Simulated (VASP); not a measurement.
# RuRh (an interface model) in VASP: further runs

One crystal, RuRh (an interface model), is run at these levels: PBE, PBE+D3(BJ); tasks: work function.

All numbers are computed with VASP 6.6.1; they aren't measurements. Logs are shortened: lines on timing, memory, paths and dates and some standing lists are left out, and cuts for length are marked.

### 1 Starting point

The cell holds a interface, 8 atoms: a = 2.719 Å, b = 2.719 Å, c = 27.826 Å, α = 90.00°, β = 90.00°, γ = 120.00°.

The cell was built by a generator and needn't be a form met in nature.

### 2 Work function, PBE

Contents of INCAR:

```
SYSTEM = RuRh
PREC     = Accurate       ! precision mode
ENCUT    = 520            ! plane-wave cutoff, eV
EDIFF    = 1E-6           ! SCF threshold, eV
ISMEAR   = 1              ! smearing method
SIGMA    = 0.1            ! smearing width, eV
LREAL    = .FALSE.        ! projectors in reciprocal space
LASPH    = .TRUE.         ! aspherical terms in the spheres
NELM     = 80             ! most SCF steps
ALGO     = Normal         ! electronic algorithm
ISIF     = 2              ! what is computed and relaxed
LWAVE    = .FALSE.        ! write WAVECAR
LCHARG   = .TRUE.         ! write CHGCAR
LDIPOL   = .TRUE.       
IDIPOL   = 3            
DIPOL    = 0.5 0.5 0.499
GGA      = PE             ! functional
LELF     = .TRUE.         ! ELF
LVHAR    = .TRUE.       
LVACPOTAV= .TRUE.
```

Contents of KPOINTS:

```
Automatic mesh
0
G
  14 14 1
  0 0 0
```

Contents of POSCAR:

```
RuRh                                    
1.0
    2.7193470000      0.0000000000      0.0000000000
   -1.3596735000      2.3550235400      0.0000000000
    0.0000000000      0.0000000000     27.8262814600
  Ru              Rh            
     4     4
Selective dynamics
Direct
     0.3333330000000032    0.6666669999999968    0.2156234899999987   F   F   F
     0.6666669999999968    0.3333330000000032    0.2906797906897805   T   T   T
     0.3333330000000032    0.6666669999999968    0.3675717427555910   T   T   T
     0.6666669999999968    0.3333330000000032    0.4436979981466562   T   T   T
     0.6666669999999968    0.3333330000000032    0.5327241218431401   T   T   T
     0.3333340000000007    0.6666659999999993    0.6122663947275030   T   T   T
     0.0000000000000000    0.0000000000000000    0.6914291880636887   T   T   T
     0.6666669999999968    0.3333330000000032    0.7688660708268300   T   T   T
```

Potentials or basis: VASP PAW PBE potentials, release 64 (Ru_pv, Rh_pv).

On the command line:

```
cat potpaw_PBE.64/Ru_pv/POTCAR potpaw_PBE.64/Rh_pv/POTCAR > POTCAR
mpirun -np 1 vasp_std > vasp.out
```

OUTCAR:

```text
SYSTEM = RuRh
   PREC = Accurate
   ENCUT = 520
   EDIFF = 1E-6
   ISMEAR = 1
   LREAL = .FALSE.
   LASPH = .TRUE.
   NELM = 80
   ISIF = 2
   GGA = PE

 ion  position               nearest neighbor table
   1  0.333  0.667  0.216-   2 2.61   2 2.61   2 2.61
   2  0.667  0.333  0.291-   1 2.61   1 2.61   1 2.61   3 2.65   3 2.65   3 2.65
   3  0.333  0.667  0.368-   4 2.64   4 2.64   4 2.64   2 2.65   2 2.65   2 2.65
   4  0.667  0.333  0.444-   5 2.48   3 2.64   3 2.64   3 2.64
   5  0.667  0.333  0.533-   4 2.48   6 2.71   6 2.71   6 2.71
   6  0.333  0.667  0.612-   7 2.71   7 2.71   7 2.71   5 2.71   5 2.71   5 2.71
   7  0.000  0.000  0.691-   8 2.67   8 2.67   8 2.67   6 2.71   6 2.71   6 2.71
   8  0.667  0.333  0.769-   7 2.67   7 2.67   7 2.67

  LATTYP: Found a hexagonal cell.
 ALAT       =     2.7193470000
 C/A-ratio  =    10.2327071389

  Lattice vectors:

 A1 = (   2.7193470000,   0.0000000000,   0.0000000000)
 A2 = (  -1.3596735000,   2.3550235400,   0.0000000000)
 A3 = (   0.0000000000,   0.0000000000,  27.8262814600)

Analysis of symmetry for initial positions (statically):
=====================================================================
 Subroutine PRICEL returns:
 Original cell was already a primitive cell.

 Routine SETGRP: Setting up the symmetry group for a
 hexagonal supercell.

 Subroutine GETGRP returns: Found  6 space group operations
 (whereof  6 operations were pure point group operations)
 out of a pool of 24 trial point group operations.

The static configuration has the point symmetry C_3v.

Analysis of symmetry for dynamics (positions and initial velocities):
=====================================================================
 Subroutine PRICEL returns:
 Original cell was already a primitive cell.

 Routine SETGRP: Setting up the symmetry group for a
 hexagonal supercell.

 Subroutine GETGRP returns: Found  6 space group operations
 (whereof  6 operations were pure point group operations)
 out of a pool of 24 trial point group operations.

The dynamic configuration has the point symmetry C_3v.

Analysis of constrained symmetry for selective dynamics:
=====================================================================
 Subroutine PRICEL returns:
 Original cell was already a primitive cell.

 Routine SETGRP: Setting up the symmetry group for a
 hexagonal supercell.

 Subroutine GETGRP returns: Found  6 space group operations
 (whereof  6 operations were pure point group operations)
 out of a pool of 24 trial point group operations.

The constrained configuration has the point symmetry C_3v.

 Subroutine INISYM returns: Found  6 space group operations
 (whereof  6 operations are pure point group operations),
 and found     1 'primitive' translations

----------------------------------------------------------------------------------------

                                     Primitive cell

  volume of cell :     178.2030

  direct lattice vectors                    reciprocal lattice vectors
     2.719347000  0.000000000  0.000000000     0.367735342  0.212312103  0.000000000
    -1.359673500  2.355023540  0.000000000     0.000000000  0.424624206  0.000000000
     0.000000000  0.000000000 27.826281460     0.000000000  0.000000000  0.035937249

  length of vectors
     2.719347000  2.719346962 27.826281460     0.424624200  0.424624206  0.035937249

  position of ions in fractional coordinates (direct lattice)
     0.333333000  0.666667000  0.215623490
     0.666667000  0.333333000  0.290679791
     0.333333000  0.666667000  0.367571743
     0.666667000  0.333333000  0.443697998
     0.666667000  0.333333000  0.532724122
     0.333334000  0.666666000  0.612266395
     0.000000000  0.000000000  0.691429188
     0.666667000  0.333333000  0.768866071

  ion indices of the primitive-cell ions
   primitive index   ion index
                 1           1
                 2           2
                 3           3
                 4           4
                 5           5
                 6           6
                 7           7
                 8           8

----------------------------------------------------------------------------------------

 KPOINTS: Automatic mesh

Automatic generation of k-mesh.
 Grid dimensions read from file:
 generate k-points for:   14   14    1

 Generating k-lattice:

  Cartesian coordinates                     Fractional coordinates (reciprocal lattice)
     0.026266810  0.015165150  0.000000000     0.071428571  0.000000000  0.000000000
     0.000000000  0.030330300  0.000000000     0.000000000  0.071428571  0.000000000
     0.000000000  0.000000000  0.035937249     0.000000000  0.000000000  1.000000000

  Length of vectors
     0.030330300  0.030330300  0.035937249

  Shift w.r.t. Gamma in fractional coordinates (k-lattice)
     0.000000000  0.000000000  0.000000000

 Subroutine IBZKPT returns following result:
 ===========================================

 Found     24 irreducible k-points:

 Following reciprocal coordinates:
            Coordinates               Weight
  0.000000  0.000000  0.000000      1.000000
  0.071429 -0.000000  0.000000      6.000000
  0.142857 -0.000000  0.000000      6.000000
  0.214286 -0.000000  0.000000      6.000000
  0.285714 -0.000000  0.000000      6.000000
  0.357143 -0.000000  0.000000      6.000000
[... 16 lines left out ...]
  0.285714  0.285714  0.000000      6.000000
  0.357143  0.285714  0.000000      6.000000
   k-points           NKPTS =     24   k-points in BZ     NKDIM =     24   number of bands    NBANDS=     69
   number of dos      NEDOS =    301   number of ions     NIONS =      8
   total plane-waves  NPLWV =  84000
   dimension x,y,z NGX =    20 NGY =   20 NGZ =  210
   dimension x,y,z NGXF=    40 NGYF=   40 NGZF=  420
   ions per type =               4   4
   NGX,Y,Z   is equivalent  to a cutoff of  12.23, 12.23, 12.55 a.u.
   NGXF,Y,Z  is equivalent  to a cutoff of  24.45, 24.45, 25.09 a.u.
 SYSTEM =  RuRh
   PREC   = accura    normal or accurate (medium, high low for compatibility)
   ISTART =      0    job   : 0-new  1-cont  2-samecut
   ICHARG =      2    charge: 1-file 2-atom 10-const
   ISPIN  =      1    spin polarized calculation?
   LNONCOLLINEAR =      F non collinear calculations
   LSORBIT =      F    spin-orbit coupling
   LASPH  =      T    aspherical Exc in radial PAW
   ENCUT  =  520.0 eV  38.22 Ry    6.18 a.u.   5.06  5.06 51.74*2*pi/ulx,y,z
   NELM   =     80;   NELMIN=  2; NELMDL= -5     # of ELM steps
   EDIFF  = 0.1E-05   stopping-criterion for ELM
   LREAL  =      F    real-space projection
   EDIFFG = 0.1E-04   stopping-criterion for IOM
   NSW    =      0    number of steps for IOM
   IBRION =     -1    ionic relax: 0-MD 1-quasi-New 2-CG
   NFREE  =      0    steps in history (QN), initial steepest desc. (CG)
   ISIF   =      2    stress and relaxation
   ISYM   =      2    0-nonsym 1-usesym 2-fastsym
   POTIM  = 0.5000    time-step for ionic-motion
   TEBEG  =    0.0;   TEEND  =   0.0 temperature during run
   PSTRESS=    0.0 pullay stress
   NELECT =     116.0000    total number of electrons
   NUPDOWN=      -1.0000    fix difference up-down
   EMIN   =  10.00;   EMAX   =-10.00  energy-range for DOS
   EFERMI =   0.00;   METHOD = LEGACY
   ISMEAR =     1;   SIGMA  =   0.10  broadening in eV -4-tet -1-fermi 0-gaus
   EFERMI_NEDOS =   21; number of points for ismear=-14 and -15
   IALGO  =     38    algorithm
   IMIX   =      4    mixing-type and parameters
     AMIX     =   0.40;   BMIX     =  1.00
     AMIX_MAG =   1.60;   BMIX_MAG =  1.00
  volume/ion in A,a.u.               =      22.28       150.32
  Fermi-wavevector in a.u.,A,eV,Ry     =   1.418804  2.681151 27.388602  2.013005
  Thomas-Fermi vector in A             =   2.539891
   LORBIT       =      0    0 simple, 1 ext, 2 COOP (PROOUT), +10 PAW based schemes
   GGA     = PE    functional components
   LHFCALC =     F    Hartree Fock is set to
   AEXX    =    0.0000 exact exchange contribution
   IVDW    =     0    specifies the selected vdW correction
   LEPSILON=     F    determine dielectric tensor
   LRPA    =     F    only Hartree local field effects (RPA)
 non-spin polarized calculation
 Methfessel and Paxton  Order N= 1 SIGMA  =   0.10
  energy-cutoff  :      520.00
  volume of cell :      178.20
 maximum number of plane-waves:      4837
   NGX = 11   NGY = 11   NGZ =103

 dipolmoment           0.000000      0.000000     -0.001591 electrons x Angstroem

 number of electron     116.0000012 magnetization

 dipolmoment           0.000000      0.000000      0.004418 electrons x Angstroem

 Free energy of the ion-electron system (eV)
  ---------------------------------------------------
  ext. energy  EPLUGINS =         0.00000000
  ---------------------------------------------------
  free energy    TOTEN  =       -63.59090366 eV

  energy without entropy =      -63.59418029  energy(sigma->0) =      -63.59199587

 E-fermi :   5.6225     XC(G=0):  -9.4713

 val. band max:        5.6207959945   @ k =   0.3571   0.2143   0.0000
 cond. band min:       5.6523823289   @ k =   0.3571   0.0714   0.0000
 fundamental gap:      0.0315863345
 Fermi energy:         5.6224501052

 k-point     1 :       0.0000    0.0000    0.0000
  band No.  band energies     occupation
      1     -41.3010      2.00000
      2     -41.0215      2.00000
      3     -40.8027      2.00000
      4     -40.8027      2.00000
      5     -40.7334      2.00000
      6     -40.6960      2.00000
[... 61 lines left out ...]
     68       6.4593     -0.00000
     69       6.6276     -0.00000

 k-point     2 :       0.0714   -0.0000    0.0000
  band No.  band energies     occupation
      1     -41.2931      2.00000
      2     -41.0214      2.00000
      3     -40.8280      2.00000
      4     -40.8093      2.00000
      5     -40.7452      2.00000
      6     -40.7076      2.00000
[... 1573 lines left out ...]
     68      11.7099      0.00000
     69      12.2258      0.00000

 k-point    24 :       0.3571    0.2857    0.0000
  band No.  band energies     occupation
      1     -41.2232      2.00000
      2     -41.1735      2.00000
      3     -41.1480      2.00000
      4     -41.0498      2.00000
      5     -41.0029      2.00000
      6     -40.9716      2.00000
[... 61 lines left out ...]
     68      12.5012      0.00000
     69      12.7984      0.00000

------------------------ aborting loop because EDIFF is reached ----------------------------------------

  FORCE on cell =-STRESS in cart. coord.  units (eV):
  Direction    XX          YY          ZZ          XY          YZ          ZX
  --------------------------------------------------------------------------------------
  -------------------------------------------------------------------------------------
  Total       -4.0293351     -4.0293349     -0.5678023      0.0000000      0.0000000     -0.0000000
  in kB      -36.2267115    -36.2267102     -5.1049636      0.0000000      0.0000000     -0.0000000
  external PRESSURE =     -25.8527951 kB  Pullay stress =       0.0000000 kB

 VOLUME and BASIS-vectors are now :
 -----------------------------------------------------------------------------
  energy-cutoff  :      520.00
  volume of cell :      178.20
      direct lattice vectors                 reciprocal lattice vectors
     2.719347000  0.000000000  0.000000000     0.367735342  0.212312103  0.000000000
    -1.359673500  2.355023540  0.000000000     0.000000000  0.424624206  0.000000000
     0.000000000  0.000000000 27.826281460     0.000000000  0.000000000  0.035937249

 POSITION                                       TOTAL-FORCE (eV/Angst)
 -----------------------------------------------------------------------------------
     -0.00000      1.57002      6.00000         0.000000     -0.000000      0.046189
      1.35967      0.78501      8.08854        -0.000000      0.000000     -0.010759
     -0.00000      1.57002     10.22815        -0.000000      0.000000      0.001978
      1.35967      0.78501     12.34647         0.000000      0.000000      0.000828
      1.35967      0.78501     14.82373         0.000000      0.000000     -0.011022
      0.00000      1.57001     17.03710        -0.000000     -0.000000     -0.003470
      0.00000      0.00000     19.23990        -0.000000      0.000000     -0.007637
      1.35967      0.78501     21.39468         0.000000     -0.000000     -0.016107
 -----------------------------------------------------------------------------------
    total drift:                               -0.005637      0.003255      0.003002

  FREE ENERGIE OF THE ION-ELECTRON SYSTEM (eV)
  ---------------------------------------------------
  free  energy   TOTEN  =       -63.5909036575 eV

  energy  without entropy=      -63.5941802939  energy(sigma->0) =      -63.59199587

 vacuum level on the upper side and lower side of the slab        10.788        10.665
```

Wall time 7.8 min (1 thread of Intel Xeon 6975P-C (Granite Rapids), shared host); peak memory 0.39 GiB.

What came out:

```
Free energy                     : -63.5909 eV
Largest force                   : 0.046 eV/Å
Band gap on the k mesh          : none (metal or under the smearing width)
Work function of the upper face : 5.17 eV
Work function of the lower face : 5.04 eV
```

Forces in eV/Å, atoms in the order of the input:
```
Ru   0.000  0.000  0.046
Ru   0.000  0.000 -0.011
Ru   0.000  0.000  0.002
Ru   0.000  0.000  0.001
Rh   0.000  0.000 -0.011
Rh   0.000  0.000 -0.003
Rh   0.000  0.000 -0.008
Rh   0.000  0.000 -0.016
```

[end of part 1 of 2]
